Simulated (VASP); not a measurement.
Consider the following.

```
Mg2Ge
1.0
    0.00000     3.18955     3.18955
    3.18955     0.00000     3.18955
    3.18955     3.18955     0.00000
Mg Ge
2 1
Direct
  0.25000   0.25000   0.25000
  0.75000   0.75000   0.75000
  0.00000   0.00000   0.00000
```

Computed with PBE GGA with D3 dispersion (Becke-Johnson damping), VASP's PBE PAW potentials (set 64) (plane waves; VASP). Numerical set-up: 520 eV cut-off, 6×6×6 Γ-centred mesh, Gaussian smearing of 0.050 eV, potentials Mg Ge_d.

Question: Give the stress tensor in GPa (positive for a compressed cell).

Answer: 
```
-1.55   0.00   0.00
 0.00  -1.55   0.00
 0.00   0.00  -1.55
```
The pressure is its mean diagonal, -1.55 GPa.

The compound is Mg2Ge in the antifluorite structure. This cell is one point of a volume scan, at 1.03 of the reference volume.
